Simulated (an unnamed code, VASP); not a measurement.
## Cross-check of Ti36H between VASP and the unnamed code

Aim: how closely do two programs agree when they are given the same cell, functional and k mesh? The structure shown is the end of the VASP relaxation below.

Calculated with the unnamed code; plane waves, with VASP 6.6.1 beside it; single point at PBEsol.

In doubt: too few empty bands were carried, so the values of those runs are not to be relied on.

### Step 1. The structure

The cell holds 37 atoms: 36 Ti and 1 H. Its edges and angles: a = 8.664 Å, b = 8.664 Å, c = 9.159 Å, α = 90.0°, β = 90.0°, γ = 120.0°. It derives from Ti. Nearest the centre at fractional (0.222, 0.111, 0.375): H37 at 0.00 Å, Ti2 at 2.06 Å, Ti23 at 2.06 Å, Ti19 at 2.06 Å, Ti10 at 2.06 Å, Ti8 at 2.06 Å, Ti25 at 2.06 Å, Ti35 at 3.54 Å.

### Step 2. VASP: relaxation, PBEsol

This run makes the geometry at which the two programs are then compared.

Lines of VASP's logs that name or quote its potential files are left out.

INCAR reads:

```
SYSTEM = Ti36H
PREC = Normal
ENCUT = 300
EDIFF = 1E-05
NELM = 120
ISMEAR = 1
SIGMA = 0.2
LREAL = Auto
ALGO = Fast
GGA = PS
NBANDS = 104
LASPH = .TRUE.
LORBIT = 11
LWAVE = .FALSE.
LCHARG = .TRUE.
KPAR = 4
NCORE = 2
IBRION = 2
NSW = 50
ISIF = 2
EDIFFG = -0.03
POTIM = 0.4
MAXMIX = 40
ISYM = 2
```

POSCAR reads:

```
Ti36H
1.0
    8.6637890979      0.0000000000      0.0000000000
   -4.3318945491      7.5030614520      0.0000000000
    0.0000000000      0.0000000000      9.1594245262
Ti H
36 1
Direct
    0.0000000000      0.0000000000      0.0000000000
    0.0000000000      0.0000000000      0.5000000000
    0.0000000000      0.3333333300      0.0000000000
    0.0000000000      0.3333333300      0.5000000000
    0.0000000000      0.6666666700      0.0000000000
    0.0000000000      0.6666666700      0.5000000000
    0.3333333300      0.0000000000      0.0000000000
    0.3333333300      0.0000000000      0.5000000000
    0.3333333300      0.3333333300      0.0000000000
    0.3333333300      0.3333333300      0.5000000000
    0.3333333300      0.6666666700      0.0000000000
    0.3333333300      0.6666666700      0.5000000000
    0.6666666700      0.0000000000      0.0000000000
    0.6666666700      0.0000000000      0.5000000000
    0.6666666700      0.3333333300      0.0000000000
    0.6666666700      0.3333333300      0.5000000000
    0.6666666700      0.6666666700      0.0000000000
    0.6666666700      0.6666666700      0.5000000000
    0.1111111100      0.2222222200      0.2500000000
    0.1111111100      0.2222222200      0.7500000000
    0.1111111100      0.5555555600      0.2500000000
    0.1111111100      0.5555555600      0.7500000000
    0.1111111100      0.8888888900      0.2500000000
    0.1111111100      0.8888888900      0.7500000000
    0.4444444400      0.2222222200      0.2500000000
    0.4444444400      0.2222222200      0.7500000000
    0.4444444400      0.5555555600      0.2500000000
    0.4444444400      0.5555555600      0.7500000000
    0.4444444400      0.8888888900      0.2500000000
    0.4444444400      0.8888888900      0.7500000000
    0.7777777800      0.2222222200      0.2500000000
    0.7777777800      0.2222222200      0.7500000000
    0.7777777800      0.5555555600      0.2500000000
    0.7777777800      0.5555555600      0.7500000000
    0.7777777800      0.8888888900      0.2500000000
    0.7777777800      0.8888888900      0.7500000000
    0.2222222200      0.1111111100      0.3750000000
```

KPOINTS reads:

```
Automatic mesh
0
Gamma
5 5 4
0 0 0
```

PAW data sets: Ti and H (PBE family, release 64).

Started as:

```bash
$ mpirun -np 8 vasp_std
```

Numbers of over 12 decimals in the logs are rounded to 6 here.

The log of the run:

```text
[banner, memory and clock lines left out]
running    8 mpi-ranks, on    1 nodes
[...]
|                                                                             |
|               ----> ADVICE to this user running VASP <----                  |
|                                                                             |
|     You enforced a specific xc type in the INCAR file but a different       |
|     [... a line on the potential file left out ...]
|     I HOPE YOU KNOW WHAT YOU ARE DOING!                                     |
|                                                                             |

 LDA part: xc-table for (Slater+PW92), standard interpolation
 POSCAR, INCAR and KPOINTS ok, starting setup
[...]
entering main loop
       N       E                     dE             d eps       ncg     rms          rms(c)
DAV:   1     0.419318402801E+03    0.41932E+03   -0.32057E+04  3576   0.786E+02
DAV:   2    -0.248783448247E+03   -0.66810E+03   -0.63837E+03  3536   0.218E+02
DAV:   3    -0.336336053858E+03   -0.87553E+02   -0.80728E+02  5240   0.697E+01
DAV:   4    -0.342204316991E+03   -0.58683E+01   -0.57049E+01  5192   0.198E+01
[...]
RMM:  16    -0.301939693520E+03    0.45474E-04   -0.51828E-04  4694   0.443E-02    0.376E-02
RMM:  17    -0.301939685708E+03    0.78122E-05   -0.11011E-04  4424   0.265E-02    0.248E-02
RMM:  18    -0.301939682813E+03    0.28956E-05   -0.16542E-05  3268   0.116E-02
   1 F= -.30193968E+03 E0= -.30195802E+03  d E =-.301940E+03
[... from here on, the cycles between the ionic steps are left out ...]
   2 F= -.30198070E+03 E0= -.30199934E+03  d E =-.410155E-01
   3 F= -.30199886E+03 E0= -.30201717E+03  d E =-.591748E-01
   4 F= -.30199889E+03 E0= -.30201719E+03  d E =-.592087E-01
   5 F= -.30200406E+03 E0= -.30202236E+03  d E =-.517121E-02
   6 F= -.30200716E+03 E0= -.30202539E+03  d E =-.826514E-02
   7 F= -.30200830E+03 E0= -.30202661E+03  d E =-.114596E-02
 trial-energy change:   -0.001146  1 .order   -0.001116   -0.001543   -0.000689
 step:   2.9633(harm=  2.9633)  dis= 0.00405  next Energy=  -302.008551 (dE=-0.139E-02)
 reached required accuracy - stopping structural energy minimisation
```

From OUTCAR (step 2):

```text
  Total        1.4952654      1.4952654      0.4871914     -0.0000000      0.0000000      0.0000000
  in kB        4.0235954      4.0235954      1.3109786     -0.0000000      0.0000000      0.0000000
  external PRESSURE =       3.1193898 kB  Pullay stress =       0.0000000 kB

 POSITION                                       TOTAL-FORCE (eV/Angst)
 -----------------------------------------------------------------------------------
      0.00304      0.00176      0.00114         0.009891      0.005711      0.005010
      4.29172      7.47987      4.58495        -0.003198     -0.001846     -0.006117
      7.21541      2.50357      9.14930         0.016502     -0.009528     -0.011842
      7.21106      2.50608      4.58826         0.004531     -0.002616     -0.004162
      5.77586      4.99695      9.14930        -0.000000      0.019055     -0.011842
      5.77586      4.99192      4.58826        -0.000000      0.005231     -0.004162
      2.88489      0.00176      0.00114        -0.009891      0.005711      0.005010
     -1.40379      7.47987      4.58495         0.003198     -0.001846     -0.006117
      1.44396      2.49751      0.00114         0.000000     -0.011421      0.005010
      1.44396      2.54741      4.58495        -0.000000      0.003692     -0.006117
     -0.00315      5.00022      0.00621        -0.010254     -0.005920      0.008515
      0.00755      5.00640      4.58972        -0.004214     -0.002433     -0.000774
      5.77586      0.00364      0.00621        -0.000000      0.011841      0.008515
      1.44396      7.49435      4.58972        -0.000000      0.004866     -0.000774
[...]
-----------------------------------------------------------------------------------
    total drift:                                0.000030      0.000021      0.000000

  FREE ENERGIE OF THE ION-ELECTRON SYSTEM (eV)
  ---------------------------------------------------
  free  energy   TOTEN  =      -302.0083026227 eV

  energy  without entropy=     -302.0632223102  energy(sigma->0) =     -302.02660919

 reached required accuracy - stopping structural energy minimisation

[... 2 further parts left out ...]
[key lines of the parts left out:]
E-fermi :   3.2751
```

This run has no spin polarisation. Its electron count is odd, so without a moment it is a metal by construction. The PAW data sets were made with PBE, which is usual practice but a small mismatch for other functionals. The data set Ti keeps the semicore shell frozen, which is cheaper and a little less accurate. The run keeps the 12 symmetry operations of its start, so it cannot find a distortion of lower symmetry.

### Step 3. The unnamed code: single point, PBEsol

The unnamed code runs on its default PAW (the set named soft_2) files.

The same cell, functional, mesh and smearing now go to the unnamed code, which takes its cutoff from its data sets.

input.yaml reads:

```yaml
crystal:
  lattice:
    - [8.6637891, 0.0, 0.0]
    - [-4.33189455, 7.50306145, 0.0]
    - [0.0, 0.0, 9.15942453]
  atoms:
    - { symbol: Ti, position: [0.00046793, 0.00023397, 0.00012475] }
    - { symbol: Ti, position: [0.9938175, 0.99690875, 0.50057145] }
    - { symbol: Ti, position: [0.99966065, 0.33367268, 0.9988943] }
    - { symbol: Ti, position: [0.99932564, 0.33400769, 0.50093355] }
    - { symbol: Ti, position: [0.99966065, 0.66598798, 0.9988943] }
    - { symbol: Ti, position: [0.99932564, 0.66531795, 0.50093355] }
    - { symbol: Ti, position: [0.33309936, 0.00023397, 0.00012475] }
    - { symbol: Ti, position: [0.33642458, 0.99690875, 0.50057145] }
    - { symbol: Ti, position: [0.33309936, 0.3328654, 0.00012475] }
    - { symbol: Ti, position: [0.33642458, 0.33951583, 0.50057145] }
    - { symbol: Ti, position: [0.33284853, 0.66642427, 0.00067777] }
    - { symbol: Ti, position: [0.33449501, 0.66724751, 0.50109313] }
    - { symbol: Ti, position: [0.66690907, 0.0004848, 0.00067777] }
    - { symbol: Ti, position: [0.66608583, 0.99883832, 0.50109313] }
    - { symbol: Ti, position: [0.66734536, 0.33367268, 0.9988943] }
    - { symbol: Ti, position: [0.66801539, 0.33400769, 0.50093355] }
    - { symbol: Ti, position: [0.66690907, 0.66642427, 0.00067777] }
    - { symbol: Ti, position: [0.66608583, 0.66724751, 0.50109313] }
    - { symbol: Ti, position: [0.10801986, 0.22531347, 0.24942855] }
    - { symbol: Ti, position: [0.11134508, 0.22198825, 0.74987525] }
    - { symbol: Ti, position: [0.10994943, 0.55497472, 0.24890687] }
    - { symbol: Ti, position: [0.11159591, 0.55579796, 0.74932223] }
    - { symbol: Ti, position: [0.10801986, 0.88270639, 0.24942855] }
    - { symbol: Ti, position: [0.11134508, 0.88935682, 0.74987525] }
    - { symbol: Ti, position: [0.45062694, 0.22531347, 0.24942855] }
    - { symbol: Ti, position: [0.44397651, 0.22198825, 0.74987525] }
    - { symbol: Ti, position: [0.4451188, 0.55690428, 0.24906645] }
    - { symbol: Ti, position: [0.44478379, 0.55623425, 0.7511057] }
    - { symbol: Ti, position: [0.4451188, 0.88821453, 0.24906645] }
    - { symbol: Ti, position: [0.44478379, 0.88854954, 0.7511057] }
    - { symbol: Ti, position: [0.77835862, 0.2233839, 0.24890687] }
    - { symbol: Ti, position: [0.77753538, 0.22173742, 0.74932223] }
    - { symbol: Ti, position: [0.77835862, 0.55497472, 0.24890687] }
    - { symbol: Ti, position: [0.77753538, 0.55579796, 0.74932223] }
    - { symbol: Ti, position: [0.77642906, 0.88821453, 0.24906645] }
    - { symbol: Ti, position: [0.77709909, 0.88854954, 0.7511057] }
    - { symbol: H, position: [0.22222222, 0.11111111, 0.375] }
hamiltonian:
  xc: pbesol
  pseudopotentials: { kind: paw }
kpoints:
  mp_grid: { grid: [5, 5, 4] }
scf:
  occupations: { method: methfessel_paxton, width: 0.2 }
  n_extra_bands: 13
output:
  forces: true
  eigenvalues: true
```

Started as:

```bash
$ dft run input.yaml --threads 8 --pin off --max-ram 18432MiB --backend cpu --events-out ev --progress --plain --runs-dir out
```

The log of the run:

```text
scf.n_extra_bands = 13 over 217 filled bands (N_el = 433.0): the run solves 230 bands
Engine: dft, aarch64-unknown-linux-gnu
Pseudopotentials: kind: paw
Pseudopotential: Ti, paw, valence charge 12, recommended cutoff 420 eV (normal), Ti.paw
Pseudopotential: H, paw, valence charge 1, recommended cutoff 420 eV (normal), H.paw
Functional definition: PBEsol
  exchange = pbesol_x
  correlation = pbesol_c
Crystal: 37 atoms, lattice volume = 595.408 Å³
Basis set: ecut = 420 eV, 11653 PW (Γ), exchange–correlation on 120×120×128 points (8 copies of the dense FFT grid, shifted against one another)
Bands: 230, of which v1, the nominal top of the filled ones, is band 217 counted from 1 (216 counted from 0)
Symmetry: 12 space group operations
Space group: P-3m1 (ITA 164), of the structure as read, at distance tolerance 8.4e-5 Å
k-points: 17 of 100
Non-local potential: Ti, projectors of the file, l = 0: 3, l = 1: 2, l = 2: 3, l = 3: 1
Non-local potential: H, projectors of the file, l = 0: 2, l = 1: 1
PAW form: soft (Blöchl's): semilocal exchange-correlation on the pseudo side does not see the compensation charge
PAW frozen core: Ti, regenerated for the run's functional, and the local potential with it (the file was generated under x = pbe(κ = 0.804, μ = 0.219515), c = pbe(β = 0.066725))
PAW one-centre angular grid: Ti, 590 points (default); XC on 64 Gauss nodes
PAW one-centre angular grid: H, 110 points (default); XC on 64 Gauss nodes
Initial density: superposition of atomic densities (neutral atoms: chi_scale 0, normalization atom), corrected by the library's trained network
Initial wavefunctions: pseudopotential atomic-orbital guess
Functional: x = pbesol(κ = 0.804, μ = 0.123457), c = pbesol(β = 0.046)
SCF iter   1: F=—  HF=-89076.517451 eV  |F-HF|=—  |Δ(HF+E_count)|=         —  Δρ=8.83e-3  dr2=4.38e-1  ethr=1.77e-3  ⟨swp⟩=6.1  Hψ=17096  notcnv=0
preconditioner: auto → Kerker (q_TF=auto, 2.587 Å⁻¹)  [metal: Δε(μ)=0.013 eV  Ē_g=2.111 eV  σ=0.200 eV  W_gap=0.05  n_scr=162 (ndim 8)  ℏωp=18.3 eV  f_vac=0.000  D(μ)=38.14/eV (n_scr^D=392)]
SCF iter   2: F=—  HF=-89076.421022 eV  |F-HF|=—  |Δ(HF+E_count)|=   9.64e-2  S|Δr|=    0.00e0  Δρ=3.44e-3  dr2=5.53e-2  ethr=1.01e-4  ⟨swp⟩=2.4  Hψ=5992  notcnv=0
SCF iter   3: F=—  HF=-89076.407507 eV  |F-HF|=—  |Δ(HF+E_count)|=   1.35e-2  S|Δr|=    0.00e0  Δρ=1.12e-3  dr2=9.93e-3  ethr=1.28e-5  ⟨swp⟩=2.5  Hψ=5290  notcnv=0
SCF iter   4: F=—  HF=-89076.406734 eV  |F-HF|=—  |Δ(HF+E_count)|=   7.74e-4  S|Δr|=    0.00e0  Δρ=4.18e-4  dr2=1.25e-3  ethr=2.29e-6  ⟨swp⟩=3.6  Hψ=5644  notcnv=0
SCF iter   5: F=—  HF=-89076.406677 eV  |F-HF|=—  |Δ(HF+E_count)|=   5.66e-5  S|Δr|=    0.00e0  Δρ=1.31e-4  dr2=1.51e-4  ethr=2.89e-7  ⟨swp⟩=4.1  Hψ=5692  notcnv=0
SCF iter   6: F=—  HF=-89076.406655 eV  |F-HF|=—  |Δ(HF+E_count)|=   2.20e-5  S|Δr|=    0.00e0  Δρ=6.76e-5  dr2=5.45e-5  ethr=3.50e-8  ⟨swp⟩=3.5  Hψ=5558  notcnv=0
SCF iter   7: F=—  HF=-89076.406908 eV  |F-HF|=—  |Δ(HF+E_count)|=   2.54e-4  S|Δr|=    0.00e0  Δρ=1.66e-5  dr2=2.85e-6  ethr=1.26e-8  ⟨swp⟩=2.8  Hψ=5312  notcnv=0
SCF iter   8: F=—  HF=-89076.406910 eV  |F-HF|=—  |Δ(HF+E_count)|=   1.66e-6  S|Δr|=    0.00e0  Δρ=6.92e-6  dr2=4.27e-7  ethr=6.58e-10  ⟨swp⟩=5.4  Hψ=6691  notcnv=0
SCF iter   9: F=-89076.406908 eV  HF=-89076.406908 eV  |F-HF|=1.19e-8  |Δ(HF+E_count)|=   1.84e-6  S|Δr|=    0.00e0  Δρ=1.62e-6  dr2=1.83e-8  ethr=2.31e-11  ⟨swp⟩=5.4  Hψ=13145  notcnv=0
WARN: the bands leave out some 3.511e-2 electrons a cell, over the threshold 1e-3 (by scf.eigensolver.empty_state_threshold): the first level above them, at 14.4106 eV, would hold -4.439e-2 of 2 at k-index 15, k = (0.2000, 0.4000, 0.2500) — raise scf.n_extra_bands (try 260 bands in all)
SCF 1 converged in 9 iterations: F = -89076.406908 eV  dr2 = 1.83e-8
  greatest PAW one-centre occupation: 0.999 electrons in one spin orbital (limit 2), on the Ti atom at site 25 (counted from 0), in its partial waves of l = 0
SCF converged after 9 iterations
Stability not checked: this state was not tested for a lower state beside it, because cold or Methfessel-Paxton smearing, or corrected tetrahedra, fill the levels in a way that the test cannot read (fill_not_monotonic; see scf.lower_state_search)
Free energy (F): -89076.406908 eV
Harris-Foulkes:  -89076.406908 eV  (|F-HF|=1.19e-8)
Internal energy: -89076.448910 eV  (E = F + TS)
E sigma→0 (E₀):  -89076.417409 eV
Entropy (-TS):   0.042002 eV (1.135 meV/atom)
Fermi energy:    14.086821 eV
--- Per-component energies (eV) ---
  E_band       = -5300.571059
  E_kinetic    = 9858.661833
  E_local      = -28262.238026  (includes V_loc(G=0)·N_el)
  E_nonlocal   = 340.217143
  E_hartree    = 11656.880440
  E_xc         = -3504.280910
  E_vxc        = -4404.676745  (∫ρ·V_xc dr)
  E_paw        = -36814.665971  (= ΣΔE_a)
  E_vpaw       = -6146.306478  (= ΣTr[D̂ρ^β])
  E_aug_tail   = 0.002634  (compensation charges beyond the density's cutoff)
  E_ewald      = -42356.043889
  E_core_change = 5.017835  (= ΣΔE_core)
  E_smearing   = 0.042002  (= −TS)
  E_closure    = -0.000000  (closes the sum)
  Σ components = -89076.406908   (vs F -89076.406908, Δ=0.00e0)
--- Forces (eV/Å), atoms counted from 1 ---
  atom   1  Ti     0.00656321     0.00378927     0.00694287
  atom   2  Ti     0.03923157     0.02265036    -0.03392558
  atom   3  Ti     0.01650139    -0.00952708    -0.01666273
  atom   4  Ti     0.00796744    -0.00460000    -0.00442591
  atom   5  Ti    -0.00000000     0.01905417    -0.01666273
  atom   6  Ti    -0.00000000     0.00920001    -0.00442591
  atom   7  Ti    -0.00656321     0.00378927     0.00694287
  atom   8  Ti    -0.03923157     0.02265036    -0.03392558
  atom   9  Ti     0.00000000    -0.00757854     0.00694287
  atom  10  Ti     0.00000000    -0.04530072    -0.03392558
  atom  11  Ti    -0.00839589    -0.00484737     0.00552582
  atom  12  Ti    -0.00712051    -0.00411103    -0.00531380
  atom  13  Ti     0.00000000     0.00969474     0.00552582
  atom  14  Ti     0.00000000     0.00822205    -0.00531380
  atom  15  Ti    -0.01650139    -0.00952708    -0.01666273
  atom  16  Ti    -0.00796744    -0.00460000    -0.00442591
  atom  17  Ti     0.00839589    -0.00484737     0.00552582
  atom  18  Ti     0.00712051    -0.00411103    -0.00531380
  atom  19  Ti     0.03923157    -0.02265036     0.03392558
  atom  20  Ti     0.00656321    -0.00378927    -0.00694287
  atom  21  Ti     0.00712051     0.00411103     0.00531380
  atom  22  Ti     0.00839589     0.00484737    -0.00552582
  atom  23  Ti     0.00000000     0.04530072     0.03392558
  atom  24  Ti     0.00000000     0.00757854    -0.00694287
[...]
atom  30  Ti    -0.01650139     0.00952708     0.01666273
  atom  31  Ti    -0.00000000    -0.00822205     0.00531380
  atom  32  Ti     0.00000000    -0.00969474    -0.00552582
  atom  33  Ti    -0.00712051     0.00411103     0.00531380
  atom  34  Ti    -0.00839589     0.00484737    -0.00552582
  atom  35  Ti     0.00796744     0.00460000     0.00442591
  atom  36  Ti     0.01650139     0.00952708     0.01666273
  atom  37  H     -0.00000000    -0.00000000     0.00000000
  max |Σ_I F_I| component: 2.08e-17 eV/Å
--- Band table (eV; the first three rows and the last of 17) ---
  k-point 0: bands = [... 213 lower, 13.8707, 13.8791, 13.8791, 14.0978, 14.1758, 14.2569, 14.2569, 14.3074, ... 9 higher]
  k-point 1: bands = [... 213 lower, 13.9267, 13.9510, 13.9510, 14.0291, 14.2054, 14.2054, 14.2484, 14.2484, ... 9 higher]
  k-point 2: bands = [... 213 lower, 14.0379, 14.0994, 14.0994, 14.0998, 14.0998, 14.1092, 14.1092, 14.1639, ... 9 higher]
  k-point 16: bands = [... 213 lower, 14.0476, 14.0719, 14.0747, 14.2234, 14.2349, 14.2605, 14.2787, 14.2980, ... 9 higher]
```

The job ended after 65 s (8 threads of Arm Neoverse N1, shared host; peak memory 6.6 GiB; 8.3 min of CPU time).

### Step 4. Side by side

Known differences besides the PAW data sets themselves: the data sets hold 433 valence electrons in the unnamed code (default PAW (the set named soft_2) files) and 145 in VASP; the cutoff is 420 eV in the unnamed code and 300 eV in VASP (PREC = Normal, projectors in real space); the unnamed code makes its cores anew for this functional, VASP keeps those of its PBE data sets. Total energies have different zeros and are not compared.

At this near-relaxed geometry the largest component of a force difference is 49 meV/Å.

### Step 5. Further runs

The difference is large enough to ask for its cause, so further runs change the set-up of one program at a time, as the table lists.

```
                                                           run  r.m.s. force difference (meV/Å)
                                                      as above                               13
cores kept as stored, as VASP does, whose cores stay as stored                               13
```

The further unnamed-code run took 64 s on 8 threads of Arm Neoverse N1, shared host.

### Step 6. Outcome

| Quantity | Value |
| --- | --- |
| r.m.s. force difference (single point, PBEsol) | 13 meV/Å |

In words: The r.m.s. force difference is 13 meV/Å (single point, PBEsol), beyond the 12 meV/Å picked in this series as the mark of a large difference. For single point, PBEsol: no further run halves the r.m.s. force difference; only the unnamed code's side was varied. 2 further runs on this material are not shown. How closely two codes agree says nothing of how well the functional describes the real material.

[Lines on the potential files, build, host, timing and source positions are cut from VASP's logs without a mark.]

[Logs are printed without paths, hosts, clocks, repeated set-up lines and the standing remarks that a program may print on its own settings, such as how far it seeks lower states.]

[Hosts, paths, dates, database ids (printed as entryN), source tags and the programs' standing remarks are cut or masked in the printed files.]
